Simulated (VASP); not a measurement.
# LuSb (Fm-3m) in VASP: further runs

Runs on LuSb. Level: LDA. Tasks: single point, relaxation of cell and atoms.

Program: VASP 6.6.1. These are calculated values, not measurements. Logs are shortened: lines on timing, memory, paths and dates and some standing lists are left out, and cuts for length are marked.

**1. The structure**

Symmetry: Fm-3m, No. 225, cubic system. The conventional cell has a = 5.888 Å, b = 5.888 Å, c = 5.888 Å, α = 90.00°, β = 90.00°, γ = 90.00°. Lu (site symmetry m-3m) has 6 Sb at 2.94 Å as nearest neighbours. Sb (site symmetry m-3m) has 6 Lu at 2.94 Å as nearest neighbours.

The cell was built by a generator and needn't be a form met in nature.

**2. Single point, LDA**

File INCAR:

```
SYSTEM = LuSb
PREC     = Accurate       ! precision mode
ENCUT    = 520            ! plane-wave cutoff, eV
EDIFF    = 1E-6           ! SCF threshold, eV
ISMEAR   = -1             ! smearing method
SIGMA    = 0.05           ! smearing width, eV
LREAL    = .False.        ! projectors in reciprocal space
LASPH    = .True.         ! aspherical terms in the spheres
NELM     = 80             ! most SCF steps
ALGO     = Normal         ! electronic algorithm
ISIF     = 2              ! what is computed and relaxed
LWAVE    = .False.        ! write WAVECAR
LCHARG   = .False.        ! write CHGCAR
GGA      = CA             ! functional
NBANDS   = 22             ! bands
```

File KPOINTS:

```
Automatic mesh
0
Gamma
  6 6 6
  0 0 0
```

File POSCAR:

```
LuSb
1.0
    0.0000000000      2.9441106443      2.9441106443
    2.9441106443      0.0000000000      2.9441106443
    2.9441106443      2.9441106443      0.0000000000
Lu Sb
1 1
Direct
    0.0000000000      0.0000000000      0.0000000000
    0.5000000000      0.5000000000      0.5000000000
```

Potentials or basis: VASP PAW PBE potentials, release 64 (Lu, Sb).

The run is started by

```sh
cat potpaw_PBE.64/Lu/POTCAR potpaw_PBE.64/Sb/POTCAR > POTCAR
mpirun -np 1 vasp_std > vasp.out
```

OUTCAR:

```text
SYSTEM = LuSb
   PREC = Accurate
   ENCUT = 520
   EDIFF = 1E-6
   ISMEAR = -1
   LREAL = .False.
   LASPH = .True.
   NELM = 80
   ISIF = 2
   GGA = CA

 ion  position               nearest neighbor table
   1  0.000  0.000  0.000-   2 2.94   2 2.94   2 2.94   2 2.94   2 2.94   2 2.94
   2  0.500  0.500  0.500-   1 2.94   1 2.94   1 2.94   1 2.94   1 2.94   1 2.94

  LATTYP: Found a face centered cubic cell.
 ALAT       =     5.8882212886

  Lattice vectors:

 A1 = (   0.0000000000,   2.9441106443,   2.9441106443)
 A2 = (   2.9441106443,   0.0000000000,   2.9441106443)
 A3 = (   2.9441106443,   2.9441106443,   0.0000000000)

Analysis of symmetry for initial positions (statically):
=====================================================================
 Subroutine PRICEL returns:
 Original cell was already a primitive cell.

 Routine SETGRP: Setting up the symmetry group for a
 face centered cubic supercell.

 Subroutine GETGRP returns: Found 48 space group operations
 (whereof 48 operations were pure point group operations)
 out of a pool of 48 trial point group operations.

The static configuration has the point symmetry O_h .

Analysis of symmetry for dynamics (positions and initial velocities):
=====================================================================
 Subroutine PRICEL returns:
 Original cell was already a primitive cell.

 Routine SETGRP: Setting up the symmetry group for a
 face centered cubic supercell.

 Subroutine GETGRP returns: Found 48 space group operations
 (whereof 48 operations were pure point group operations)
 out of a pool of 48 trial point group operations.

The dynamic configuration has the point symmetry O_h .

 Subroutine INISYM returns: Found 48 space group operations
 (whereof 48 operations are pure point group operations),
 and found     1 'primitive' translations

----------------------------------------------------------------------------------------

                                     Primitive cell

  volume of cell :      51.0379

  direct lattice vectors                    reciprocal lattice vectors
     0.000000000  2.944110644  2.944110644    -0.169830574  0.169830574  0.169830574
     2.944110644  0.000000000  2.944110644     0.169830574 -0.169830574  0.169830574
     2.944110644  2.944110644  0.000000000     0.169830574  0.169830574 -0.169830574

  length of vectors
     4.163601202  4.163601202  4.163601202     0.294155182  0.294155182  0.294155182

  position of ions in fractional coordinates (direct lattice)
     0.000000000  0.000000000  0.000000000
     0.500000000  0.500000000  0.500000000

  ion indices of the primitive-cell ions
   primitive index   ion index
                 1           1
                 2           2

----------------------------------------------------------------------------------------

 KPOINTS: Automatic mesh

Automatic generation of k-mesh.
 Grid dimensions read from file:
 generate k-points for:    6    6    6

 Generating k-lattice:

  Cartesian coordinates                     Fractional coordinates (reciprocal lattice)
    -0.028305096  0.028305096  0.028305096     0.166666667  0.000000000  0.000000000
     0.028305096 -0.028305096  0.028305096     0.000000000  0.166666667  0.000000000
     0.028305096  0.028305096 -0.028305096     0.000000000  0.000000000  0.166666667

  Length of vectors
     0.049025864  0.049025864  0.049025864

  Shift w.r.t. Gamma in fractional coordinates (k-lattice)
     0.000000000  0.000000000  0.000000000

 Subroutine IBZKPT returns following result:
 ===========================================

 Found     16 irreducible k-points:

 Following reciprocal coordinates:
            Coordinates               Weight
  0.000000  0.000000  0.000000      1.000000
  0.166667  0.000000  0.000000      8.000000
  0.333333  0.000000  0.000000      8.000000
  0.500000  0.000000  0.000000      4.000000
  0.166667  0.166667  0.000000      6.000000
  0.333333  0.166667  0.000000     24.000000
[... 8 lines left out ...]
 -0.333333  0.333333  0.166667     24.000000
 -0.333333  0.500000  0.166667     12.000000
   k-points           NKPTS =     16   k-points in BZ     NKDIM =     16   number of bands    NBANDS=     22
   number of dos      NEDOS =    301   number of ions     NIONS =      2
   total plane-waves  NPLWV =  32768
   dimension x,y,z NGX =    32 NGY =   32 NGZ =   32
   dimension x,y,z NGXF=    64 NGYF=   64 NGZF=   64
   ions per type =               1   1
   NGX,Y,Z   is equivalent  to a cutoff of  12.78, 12.78, 12.78 a.u.
   NGXF,Y,Z  is equivalent  to a cutoff of  25.55, 25.55, 25.55 a.u.
 SYSTEM =  LuSb
   PREC   = accura    normal or accurate (medium, high low for compatibility)
   ISTART =      0    job   : 0-new  1-cont  2-samecut
   ICHARG =      2    charge: 1-file 2-atom 10-const
   ISPIN  =      1    spin polarized calculation?
   LNONCOLLINEAR =      F non collinear calculations
   LSORBIT =      F    spin-orbit coupling
   LASPH  =      T    aspherical Exc in radial PAW
   ENCUT  =  520.0 eV  38.22 Ry    6.18 a.u.   7.74  7.74  7.74*2*pi/ulx,y,z
   NELM   =     80;   NELMIN=  2; NELMDL= -5     # of ELM steps
   EDIFF  = 0.1E-05   stopping-criterion for ELM
   LREAL  =      F    real-space projection
   EDIFFG = 0.1E-04   stopping-criterion for IOM
   NSW    =      0    number of steps for IOM
   IBRION =     -1    ionic relax: 0-MD 1-quasi-New 2-CG
   NFREE  =      0    steps in history (QN), initial steepest desc. (CG)
   ISIF   =      2    stress and relaxation
   ISYM   =      2    0-nonsym 1-usesym 2-fastsym
   POTIM  = 0.5000    time-step for ionic-motion
   TEBEG  =    0.0;   TEEND  =   0.0 temperature during run
   PSTRESS=    0.0 pullay stress
   NELECT =      30.0000    total number of electrons
   NUPDOWN=      -1.0000    fix difference up-down
   EMIN   =  10.00;   EMAX   =-10.00  energy-range for DOS
   EFERMI =   0.00;   METHOD = LEGACY
   ISMEAR =    -1;   SIGMA  =   0.05  broadening in eV -4-tet -1-fermi 0-gaus
   EFERMI_NEDOS =   21; number of points for ismear=-14 and -15
   IALGO  =     38    algorithm
   IMIX   =      4    mixing-type and parameters
     AMIX     =   0.40;   BMIX     =  1.00
     AMIX_MAG =   1.60;   BMIX_MAG =  1.00
  volume/ion in A,a.u.               =      25.52       172.21
  Fermi-wavevector in a.u.,A,eV,Ry     =   1.371359  2.591493 25.587459  1.880625
  Thomas-Fermi vector in A             =   2.497063
   LORBIT       =      0    0 simple, 1 ext, 2 COOP (PROOUT), +10 PAW based schemes
   GGA     = CA    functional components
   LHFCALC =     F    Hartree Fock is set to
   AEXX    =    0.0000 exact exchange contribution
   IVDW    =     0    specifies the selected vdW correction
   LEPSILON=     F    determine dielectric tensor
   LRPA    =     F    only Hartree local field effects (RPA)
 non-spin polarized calculation
  energy-cutoff  :      520.00
  volume of cell :       51.04
 maximum number of plane-waves:      1384
   NGX = 15   NGY = 15   NGZ = 15

 number of electron      29.9999996 magnetization

 Free energy of the ion-electron system (eV)
  ---------------------------------------------------
  ext. energy  EPLUGINS =         0.00000000
  ---------------------------------------------------
  free energy    TOTEN  =       -12.08157802 eV

  energy without entropy =      -12.07689958  energy(sigma->0) =      -12.07923880

 E-fermi :   5.1539     XC(G=0): -10.9971

 val. band max:        5.1479224097   @ k =   0.1667   0.1667   0.0000
 cond. band min:       5.8116769488   @ k =   0.5000   0.3333   0.0000
 fundamental gap:      0.6637545391
 Fermi energy:         5.1539114754

 k-point     1 :       0.0000    0.0000    0.0000
  band No.  band energies     occupation
      1     -50.6303      2.00000
      2     -21.4989      2.00000
      3     -21.4989      2.00000
      4     -21.4989      2.00000
      5      -5.4394      2.00000
      6       0.2286      2.00000
[... 14 lines left out ...]
     21       9.8890      0.00000
     22      12.2467      0.00000

 k-point     2 :       0.1667    0.0000    0.0000
  band No.  band energies     occupation
      1     -50.6297      2.00000
      2     -21.5237      2.00000
      3     -21.4997      2.00000
      4     -21.4997      2.00000
      5      -5.0719      2.00000
      6       0.2228      2.00000
[... 14 lines left out ...]
     21      11.6809      0.00000
     22      13.1741      0.00000

 k-point     3 :       0.3333    0.0000    0.0000
  band No.  band energies     occupation
      1     -50.6286      2.00000
      2     -21.5726      2.00000
      3     -21.5013      2.00000
      4     -21.5013      2.00000
      5      -4.1184      2.00000
      6       0.2102      2.00000
[... 14 lines left out ...]
     21      11.6048      0.00000
     22      13.9691      0.00000

 k-point     4 :       0.5000    0.0000    0.0000
  band No.  band energies     occupation
      1     -50.6281      2.00000
      2     -21.5967      2.00000
      3     -21.5021      2.00000
      4     -21.5021      2.00000
      5      -3.3839      2.00000
      6       0.1719      2.00000
[... 14 lines left out ...]
     21      11.8176      0.00000
     22      14.0241      0.00000

 k-point     5 :       0.1667    0.1667    0.0000
  band No.  band energies     occupation
      1     -50.6295      2.00000
      2     -21.5184      2.00000
      3     -21.5070      2.00000
      4     -21.5070      2.00000
      5      -4.9751      2.00000
      6       0.2346      2.00000
[... 14 lines left out ...]
     21      12.9715      0.00000
     22      13.5706      0.00000

 k-point     6 :       0.3333    0.1667    0.0000
  band No.  band energies     occupation
      1     -50.6286      2.00000
      2     -21.5555      2.00000
      3     -21.5120      2.00000
      4     -21.5096      2.00000
      5      -4.2929      2.00000
      6       0.2287      2.00000
[... 14 lines left out ...]
     21      11.7349      0.00000
     22      14.0127      0.00000

 k-point     7 :       0.5000    0.1667    0.0000
  band No.  band energies     occupation
      1     -50.6278      2.00000
      2     -21.5851      2.00000
      3     -21.5172      2.00000
      4     -21.5096      2.00000
      5      -3.4972      2.00000
      6       0.2346      2.00000
[... 14 lines left out ...]
     21      11.6991      0.00000
     22      14.0535      0.00000

 k-point     8 :      -0.3333    0.1667    0.0000
  band No.  band energies     occupation
      1     -50.6280      2.00000
      2     -21.5774      2.00000
      3     -21.5232      2.00000
      4     -21.5023      2.00000
      5      -3.6710      2.00000
      6       0.2302      2.00000
[... 14 lines left out ...]
     21      12.6638      0.00000
     22      13.9593      0.00000

 k-point     9 :      -0.1667    0.1667    0.0000
  band No.  band energies     occupation
      1     -50.6290      2.00000
      2     -21.5452      2.00000
      3     -21.5161      2.00000
      4     -21.4973      2.00000
      5      -4.5321      2.00000
      6       0.2243      2.00000
[... 14 lines left out ...]
     21      11.9149      0.00000
     22      13.8894      0.00000

 k-point    10 :       0.3333    0.3333    0.0000
  band No.  band energies     occupation
      1     -50.6279      2.00000
      2     -21.5590      2.00000
      3     -21.5236      2.00000
      4     -21.5236      2.00000
      5      -4.0834      2.00000
      6       0.2445      2.00000
[... 14 lines left out ...]
     21      11.2465      0.00000
     22      15.5834      0.00000

 k-point    11 :       0.5000    0.3333    0.0000
  band No.  band energies     occupation
      1     -50.6273      2.00000
      2     -21.5724      2.00000
      3     -21.5365      2.00000
      4     -21.5246      2.00000
      5      -3.6743      2.00000
      6       0.2416      2.00000
[... 14 lines left out ...]
     21      11.4272      0.00000
     22      14.9555      0.00000

 k-point    12 :      -0.3333    0.3333    0.0000
  band No.  band energies     occupation
      1     -50.6274      2.00000
      2     -21.5614      2.00000
      3     -21.5567      2.00000
      4     -21.5140      2.00000
      5      -3.4318      2.00000
      6       0.2406      2.00000
[... 14 lines left out ...]
     21      11.9707      0.00000
     22      14.3435      0.00000

 k-point    13 :       0.5000    0.5000    0.0000
  band No.  band energies     occupation
      1     -50.6271      2.00000
      2     -21.5800      2.00000
      3     -21.5321      2.00000
      4     -21.5321      2.00000
      5      -3.7469      2.00000
      6       0.2425      2.00000
[... 14 lines left out ...]
     21      11.5643      0.00000
     22      16.6812      0.00000

 k-point    14 :       0.5000    0.3333    0.1667
  band No.  band energies     occupation
      1     -50.6278      2.00000
      2     -21.5663      2.00000
      3     -21.5345      2.00000
      4     -21.5130      2.00000
      5      -3.7492      2.00000
      6       0.2419      2.00000
[... 14 lines left out ...]
     21      11.7326      0.00000
     22      14.1554      0.00000

 k-point    15 :      -0.3333    0.3333    0.1667
  band No.  band energies     occupation
      1     -50.6274      2.00000
      2     -21.5708      2.00000
      3     -21.5425      2.00000
      4     -21.5187      2.00000
      5      -3.4316      2.00000
      6       0.2414      2.00000
[... 14 lines left out ...]
     21      12.3613      0.00000
     22      14.6587      0.00000

 k-point    16 :      -0.3333    0.5000    0.1667
  band No.  band energies     occupation
      1     -50.6271      2.00000
      2     -21.5679      2.00000
      3     -21.5439      2.00000
      4     -21.5310      2.00000
      5      -3.5287      2.00000
      6       0.2440      2.00000
[... 14 lines left out ...]
     21      12.3149      0.00000
     22      15.2168      0.00000

------------------------ aborting loop because EDIFF is reached ----------------------------------------

  FORCE on cell =-STRESS in cart. coord.  units (eV):
  Direction    XX          YY          ZZ          XY          YZ          ZX
  --------------------------------------------------------------------------------------
  -------------------------------------------------------------------------------------
  Total        0.6712169      0.6712169      0.6712169      0.0000000      0.0000000      0.0000000
  in kB       21.0708030     21.0708030     21.0708030      0.0000000      0.0000000      0.0000000
  external PRESSURE =      21.0708030 kB  Pullay stress =       0.0000000 kB

 VOLUME and BASIS-vectors are now :
 -----------------------------------------------------------------------------
  energy-cutoff  :      520.00
  volume of cell :       51.04
      direct lattice vectors                 reciprocal lattice vectors
     0.000000000  2.944110644  2.944110644    -0.169830574  0.169830574  0.169830574
     2.944110644  0.000000000  2.944110644     0.169830574 -0.169830574  0.169830574
     2.944110644  2.944110644  0.000000000     0.169830574  0.169830574 -0.169830574

 POSITION                                       TOTAL-FORCE (eV/Angst)
 -----------------------------------------------------------------------------------
      0.00000      0.00000      0.00000         0.000000     -0.000000      0.000000
      2.94411      2.94411      2.94411        -0.000000      0.000000     -0.000000
 -----------------------------------------------------------------------------------
    total drift:                                0.000000     -0.000000     -0.000000

  FREE ENERGIE OF THE ION-ELECTRON SYSTEM (eV)
  ---------------------------------------------------
  free  energy   TOTEN  =       -12.0815780214 eV

  energy  without entropy=      -12.0768995792  energy(sigma->0) =      -12.07923880
```

It took 7.3 s on 1 thread of Intel Xeon 6975P-C (Granite Rapids), shared host; peak memory 0.16 GiB.

What came out:

| Item | Value |
| --- | --- |
| Free energy | -12.0816 eV |
| Pressure | 2.1 GPa |
| Band gap on the k mesh | none (metal or under the smearing width) |

Caveat: the PAW data sets were made with another functional, which shifts forces and pressure a little. The run has no spin-orbit coupling, so splittings on Lu, Sb are missing.

**3. Single point, LDA**

This run uses another cell than the first one, of 26.04 Å³/atom, 1.020 times its volume.

Edit INCAR of step 2 so:

```diff
@@ -12,4 +12,6 @@
 LWAVE    = .False.        ! write WAVECAR
-LCHARG   = .False.        ! write CHGCAR
+LCHARG   = .True.         ! write CHGCAR
 GGA      = CA             ! functional
+LELF     = .True.         ! ELF
+LVHAR    = .True.       
 NBANDS   = 22             ! bands
```

KPOINTS is that of step 2.

File POSCAR:

```
LuSb
1.0
    0.0000000000      2.9640038872      2.9640038872
    2.9640038872      0.0000000000      2.9640038872
    2.9640038872      2.9640038872      0.0000000000
Lu Sb
1 1
Direct
    0.0000000000      0.0000000000      0.0000000000
    0.5000000000      0.5000000000      0.5000000000
```

Potentials or basis: VASP PAW PBE potentials, release 64 (Lu, Sb).

The run is started by

```sh
cat potpaw_PBE.64/Lu/POTCAR potpaw_PBE.64/Sb/POTCAR > POTCAR
mpirun -np 1 vasp_std > vasp.out
```

Wall time 7.8 s (1 thread of Intel Xeon 6975P-C (Granite Rapids), shared host); peak memory 0.17 GiB.

The run converged. Its results:

```
Free energy            : -12.0904 eV
Pressure               : 0.5 GPa
Band gap on the k mesh : none (metal or under the smearing width)
```

Levels at points of the mesh, in eV from the Fermi level:
| k point | band 12 | band 13 | band 14 | band 15 | band 16 | band 17 | band 18 | band 19 |
| --- | --- | --- | --- | --- | --- | --- | --- | --- |
| (0.00, 0.00, 0.00) | -4.91 | 1.27 | 1.27 | 1.27 | 1.34 | 1.34 | 1.34 | 2.20 |
| (0.50, 0.00, 0.00) | -4.90 | -4.89 | -1.75 | -1.75 | 3.46 | 3.52 | 3.52 | 3.86 |
| (0.50, 0.50, 0.00) | -4.92 | -3.17 | -0.58 | -0.58 | -0.47 | 2.17 | 3.22 | 4.37 |

Caveat: the PAW data sets were made with another functional, which shifts forces and pressure a little.

[end of part 1 of 2]
